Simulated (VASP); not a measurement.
Level of theory: PBE GGA, VASP's PBE PAW potentials (set 64) (plane waves; VASP).

Input for VASP

**INCAR**
```
! general
SYSTEM      =  Ga35N36
PREC        =  Normal
ENCUT       =  400
LREAL       =  Auto   ! projection in real space or not
LASPH       =  .TRUE.
ISYM        =  0
NELECT      =  287.0

! electronic loop
EDIFF       =  1E-6
NELM        =  100
NELMIN      =  4
ALGO        =  Fast
LMAXMIX     =  4   ! l cut-off of mixed one-centre charges

! smearing
ISMEAR      =  0   ! Gaussian
SIGMA       =  0.05   ! width (eV)

! functional
GGA         =  PE

! spin
ISPIN       =  2   ! spin-polarised
MAGMOM      =  71*0.0141
NUPDOWN     =  1

! output
LWAVE       =  .TRUE.
LCHARG      =  .FALSE.
LORBIT      =  11   ! lm-projected

! other
LHYPERFINE  =  .TRUE.
```

File POSCAR:
```
Ga35N36
1
    4.8683178927    -8.4321738171     0.0000000000
    4.8683178927     8.4321738171     0.0000000000
    0.0000000000     0.0000000000    10.5562839806
Ga N
35 36
Direct
  0.2222246035   0.1114346758   0.2506629085
  0.1105117833   0.2219470482   0.0000468145
  0.2223114118   0.1115291118   0.7493291346
  0.1139986840   0.2258056536   0.5000837148
  0.2228419264   0.4447005498   0.2508224608
  0.1104128836   0.5549760822   0.0001406429
  0.2263805399   0.4463232459   0.7486007419
  0.1139350382   0.5547296983   0.5001020880
  0.2222116314   0.7773714138   0.2506925752
  0.1109944557   0.8888056613   0.0003401527
  0.2221779143   0.7769547300   0.7493851792
  0.1108455775   0.8887246706   0.4998246848
  0.5544654864   0.1104939027   0.2524423349
  0.4445966135   0.2219916703   0.0002508081
  0.5549767386   0.1106245556   0.7492225245
  0.4447156460   0.2257880983   0.5000794892
  0.5546870048   0.4448718777   0.2508477092
  0.4444051070   0.5555002513   0.9945848291
  0.5530673829   0.4462676282   0.7487609221
  0.5547791889   0.7766087472   0.2508299285
  0.4445890696   0.8891189144   0.0001619269
  0.5531644974   0.7732436947   0.7486461466
  0.4446606512   0.8853804739   0.5000935079
  0.8891436244   0.1104858904   0.2523764941
  0.7776242464   0.2220369571   0.0008337813
  0.8887660873   0.1106739641   0.7492353311
  0.7774931833   0.2220568833   0.4990520950
  0.8890116494   0.4451949011   0.2523851997
  0.7776538609   0.5551163180   0.0003318935
  0.8886363394   0.4443716130   0.7492614588
  0.7735869544   0.5548185242   0.5001121237
  0.8883162158   0.7774669468   0.2506312283
  0.7777038218   0.8890569168   0.0002195225
  0.8878209261   0.7770276639   0.7494376472
  0.7737136433   0.8854390846   0.5001029029
  0.2216324285   0.1104098404   0.4389107490
  0.1101613482   0.2202844727   0.1873157330
  0.2218889940   0.1105764623   0.9378823090
  0.1106013191   0.2215800011   0.6888958849
  0.2016029992   0.4340968547   0.4312483125
  0.1101544249   0.5564724467   0.1873683708
  0.2184828465   0.4425079397   0.9400296012
  0.1104441373   0.5552162355   0.6889387479
  0.2216156314   0.7777993939   0.4389544022
  0.1109359263   0.8887294500   0.1887471212
  0.2217675475   0.7777463831   0.9379004226
  0.1107774179   0.8885153200   0.6885759049
  0.5538775878   0.1101343973   0.4403349103
  0.4431466633   0.2203425043   0.1874507699
  0.5558097303   0.1111312941   0.9379742543
  0.4440583615   0.2215499290   0.6889357851
  0.5652396174   0.4340749576   0.4313128251
  0.4440912444   0.5553988722   0.1847557335
  0.5571057118   0.4425450873   0.9401567193
  0.4442148559   0.5552627073   0.7082346868
  0.5654282838   0.7978916095   0.4312475440
  0.4430882072   0.8893762022   0.1873993274
  0.5571706275   0.7811504641   0.9401200147
  0.4440009457   0.8888522665   0.6889565973
  0.8892460329   0.1102523499   0.4403047173
  0.7775891916   0.2221130559   0.1896037319
  0.8883929803   0.1110998012   0.9379561666
  0.7774645710   0.2218983107   0.6882422292
  0.8892360159   0.4456687049   0.4403128977
  0.7792223625   0.5565306511   0.1875004614
  0.8883087350   0.4437679380   0.9380509106
  0.7777859439   0.5552743127   0.6889705717
  0.8891567480   0.7778520337   0.4389084999
  0.7793392042   0.8894065695   0.1874506216
  0.8891500573   0.7777786395   0.9379622554
  0.7779329112   0.8889025225   0.6889443069
```

KPOINTS:
```
Automatic mesh
0
gamma
1 1 1
0 0 0
```

POTCAR, in this order: Ga N (PBE.64 set). Program: vasp_gam. Read from the step before: WAVECAR.

Output

### OSZICAR
```
       N       E                     dE             d eps       ncg     rms          rms(c)
DAV:   1    -0.417375857991E+03   -0.41738E+03   -0.64139E-05   880   0.166E-02    0.101E-01
RMM:   2    -0.417376001567E+03   -0.14358E-03   -0.10828E-03   801   0.417E-02    0.323E-01
RMM:   3    -0.417375791025E+03    0.21054E-03   -0.37672E-04   726   0.335E-02    0.867E-02
RMM:   4    -0.417375809356E+03   -0.18331E-04   -0.94667E-05   726   0.142E-02    0.124E-02
RMM:   5    -0.417375827257E+03   -0.17901E-04   -0.25955E-05   749   0.887E-03    0.172E-02
RMM:   6    -0.417375826746E+03    0.51111E-06   -0.21092E-06   482   0.298E-03
   1 F= -.41737583E+03 E0= -.41736172E+03  d E =-.282091E-01  mag=     1.0000
```

### OUTCAR
```
------------------------ aborting loop because EDIFF is reached ----------------------------------------
  FORCE on cell =-STRESS in cart. coord.  units (eV):
  Direction    XX          YY          ZZ          XY          YZ          ZX
  --------------------------------------------------------------------------------------
  Total        8.4727840      8.8569818      0.3347346      0.0004202      0.0238058     -0.0157566
  in kB       15.6630804     16.3733217      0.6188019      0.0007768      0.0440081     -0.0291283
  external PRESSURE =      10.8850680 kB  Pullay stress =       0.0000000 kB
  volume of cell :      866.68
      direct lattice vectors                 reciprocal lattice vectors
     4.868317893 -8.432173817  0.000000000     0.102704879 -0.059296690  0.000000000
     4.868317893  8.432173817  0.000000000     0.102704879  0.059296690  0.000000000
     0.000000000  0.000000000 10.556283981     0.000000000  0.000000000  0.094730305
 POSITION                                       TOTAL-FORCE (eV/Angst)
 -----------------------------------------------------------------------------------
      1.62436     -0.93420      2.64607        -0.004132     -0.001843      0.001160
      1.61852      0.93964      0.00049         0.000772      0.011119      0.007420
      1.62524     -0.93414      7.91013         0.002576      0.000083      0.005234
      1.65428      0.94278      5.27903        -0.008975     -0.004372      0.000613
      3.24981      1.87075      2.64775         0.002635      0.003466     -0.016434
      3.23933      3.74863      0.00148        -0.000253      0.002936      0.003692
      3.27494      1.85460      7.90244         0.001588      0.009189      0.005859
      3.25527      3.71686      5.27922        -0.003206      0.004274      0.000830
      4.86629      4.68120      2.64638        -0.003486      0.003077     -0.002100
      4.86734      6.55864      0.00359         0.003498     -0.006932     -0.005098
      4.86410      4.67797      7.91072         0.001949     -0.002160      0.002460
      4.86623      6.55921      5.27629        -0.007688     -0.001402     -0.009834
      3.23723     -3.74365      2.66485         0.004154      0.000278      0.002278
      3.24516     -1.87704      0.00265         0.013281     -0.002726      0.000250
      3.24036     -3.74685      7.90901        -0.006716      0.007588     -0.000626
      3.26423     -1.84604      5.27898        -0.018130     -0.007976      0.007827
      4.86617     -0.92598      2.64802        -0.002470      0.000356      0.002656
      4.86786      0.93677     10.49912        -0.009478      0.027873      0.001272
      4.86508     -0.90055      7.90413         0.008205      0.004939     -0.003805
      6.48162      1.87051      2.64783        -0.005957     -0.007941     -0.008847
      6.49291      3.74835      0.00171        -0.006374      0.000720      0.002901
      6.45738      1.85575      7.90292        -0.013695     -0.008232     -0.008437
      6.47506      3.71623      5.27913        -0.007379      0.011211      0.010198
      4.86651     -6.56578      2.66416         0.003870      0.021753      0.008357
      4.86667     -4.68481      0.00880         0.005504      0.000328     -0.003407
      4.86559     -6.56101      7.90914        -0.000344     -0.007358     -0.013126
      4.86613     -4.68354      5.26814        -0.000256      0.000434     -0.009925
      6.49534     -3.74234      2.66425         0.005376     -0.005986      0.011244
      6.48835     -1.87648      0.00350         0.003777     -0.009956      0.005019
      6.48951     -3.74612      7.90942         0.004644      0.006351      0.001014
      6.46710     -1.84469      5.27933        -0.011562     -0.002197     -0.003241
      8.10956     -0.93470      2.64573         0.004204     -0.005241      0.003934
      8.11432      0.93895      0.00232         0.008855      0.003756      0.004626
      8.10501     -0.93423      7.91128        -0.007481     -0.000431      0.004143
      8.07728      0.94209      5.27923         0.001177      0.003768     -0.000627
      1.61649     -0.93785      4.63327        -0.001229     -0.006034     -0.005175
      1.60872      0.92858      1.97736         0.006861     -0.008737      0.001810
      1.61855     -0.93861      9.90055        -0.011167     -0.004507     -0.002659
      1.61716      0.93579      7.27218        -0.013908      0.002319      0.006337
      3.09479      1.96043      4.55238         0.002572     -0.001389      0.011743
      3.24535      3.76343      1.97791         0.001670     -0.004468      0.005079
      3.21791      1.88902      9.92322        -0.002326     -0.004014      0.002760
      3.24065      3.75040      7.27263        -0.001041      0.005697      0.003514
      4.86547      4.68984      4.63373         0.002236     -0.002383     -0.009054
      4.86669      6.55849      1.99247         0.003994      0.004337     -0.014819
      4.86595      4.68811      9.90074         0.003533      0.005072      0.000914
      4.86487      6.55802      7.26880         0.002240      0.003835      0.004295
      3.23262     -3.74172      4.64830         0.002641      0.005175     -0.006620
      3.23008     -1.87872      1.97878         0.000336      0.005127      0.001976
      3.24688     -3.74961      9.90152         0.012840     -0.001967      0.002551
      3.24039     -1.87623      7.27260        -0.002624     -0.009764      0.002714
      4.86498     -1.10600      4.55306         0.013127     -0.001984      0.003614
      4.86584      0.93857      1.95033         0.003144     -0.001043      0.000071
      4.86662     -0.96600      9.92456         0.001722     -0.015946      0.001073
      4.86577      0.93637      7.47633         0.016737      0.004758      0.023690
      6.63707      1.96017      4.55237        -0.001903     -0.005468      0.013082
      6.48686      3.76318      1.97824         0.000562     -0.008116      0.000746
      6.51537      1.88864      9.92417         0.013627      0.001848     -0.007420
      6.48875      3.75106      7.27282        -0.000761     -0.000036     -0.000045
      4.86588     -6.56861      4.64798        -0.001502     -0.006793     -0.008452
      4.86687     -4.68387      2.00151        -0.008870     -0.003492     -0.015398
      4.86585     -6.55427      9.90133         0.003644      0.001622      0.000800
      4.86522     -4.68463      7.26528         0.001224     -0.002409      0.001771
      6.49874     -3.74024      4.64807        -0.005060     -0.000030     -0.008045
      6.50287     -1.87778      1.97931        -0.002097      0.006294     -0.000672
      6.48497     -3.74845      9.90233        -0.004224     -0.010249     -0.007471
      6.48976     -1.87626      7.27297         0.007593     -0.000886      0.000678
      8.11553     -0.93854      4.63324         0.000721      0.002097     -0.005395
      8.12398      0.92811      1.97878        -0.011418      0.000953     -0.004717
      8.11514     -0.93910      9.90140         0.007230      0.000956     -0.001996
      8.11468      0.93572      7.27269         0.001389      0.000877      0.001240
 -----------------------------------------------------------------------------------
    total drift:                               -0.003520      0.042590     -0.279925
  FREE ENERGIE OF THE ION-ELECTRON SYSTEM (eV)
  ---------------------------------------------------
  free  energy   TOTEN  =      -417.3758267460 eV

  energy  without entropy=     -417.3476175962  energy(sigma->0) =     -417.36172217

 total charge

# of ion       s       p       d       tot
------------------------------------------
    1        0.994   1.362   0.363   2.719
    2        0.996   1.374   0.368   2.739
    3        0.994   1.365   0.365   2.723
    4        1.001   1.389   0.376   2.766
    5        0.995   1.366   0.367   2.728
    6        0.996   1.374   0.368   2.739
    7        0.996   1.384   0.380   2.759
    8        1.001   1.389   0.376   2.765
    9        0.994   1.362   0.363   2.719
   10        0.994   1.358   0.361   2.713
   11        0.994   1.365   0.365   2.723
   12        0.996   1.366   0.366   2.728
   13        0.992   1.346   0.356   2.693
...
```
(Selected blocks of OUTCAR.)

### OUTCAR
```
 val. band max:        3.4470177298   @ k =   0.0000   0.0000   0.0000

 cond. band min:       3.4473594493   @ k =   0.0000   0.0000   0.0000


 Fermi energy:         3.3419023922

 spin component 1

 k-point     1 :       0.0000    0.0000    0.0000
  band No.  band energies     occupation
      1     -13.0822      1.00000
      2     -12.2278      1.00000
      3     -12.1902      1.00000
      4     -11.9090      1.00000
      5     -11.8639      1.00000
      6     -11.8636      1.00000
      7     -11.7729      1.00000
      8     -11.7717      1.00000
      9     -11.5698      1.00000
     10     -11.2526      1.00000
     11     -11.2170      1.00000
     12     -11.1933      1.00000
     13     -11.1930      1.00000
     14     -11.1765      1.00000
     15     -11.1759      1.00000
     16     -11.1360      1.00000
     17     -11.1354      1.00000
     18     -11.0357      1.00000
     19     -11.0343      1.00000
     20     -10.9740      1.00000
     21     -10.8796      1.00000
     22     -10.6580      1.00000
     23     -10.4795      1.00000
     24     -10.4782      1.00000
     25     -10.4385      1.00000
     26     -10.4024      1.00000
     27     -10.4007      1.00000
     28     -10.3618      1.00000
     29     -10.3240      1.00000
     30     -10.3239      1.00000
     31     -10.2933      1.00000
     32     -10.2922      1.00000
     33      -9.9522      1.00000
     34      -9.9506      1.00000
     35      -9.9364      1.00000
     36      -9.6131      1.00000
     37      -4.2448      1.00000
     38      -3.5538      1.00000
     39      -3.5274      1.00000
     40      -3.5272      1.00000
     41      -3.4877      1.00000
     42      -3.4031      1.00000
     43      -3.3626      1.00000
     44      -3.3620      1.00000
     45      -3.2937      1.00000
     46      -3.2931      1.00000
     47      -3.1157      1.00000
     48      -3.0440      1.00000
     49      -3.0242      1.00000
...
```

At this cut-off the stress carries a Pulay error, which pulls relaxed volumes low. The cell is charged, with a uniform compensating background.  The supercell is sampled at Γ alone, which is coarse: total energies, pressure and levels can be off, energies of defects by several tenths of an eV.

The cell is a supercell with a defect, built from GaN (wurtzite): vac_Ga, charge -2. The printed band maximum and minimum are two nearly degenerate defect levels of the minority spin, not the edges of GaN's gap. The smearing shares one hole between them, which spreads it over three N atoms next to the vacancy. A hole localised on one N atom, which PBE tends to disfavour, is a different state that this run doesn't test.
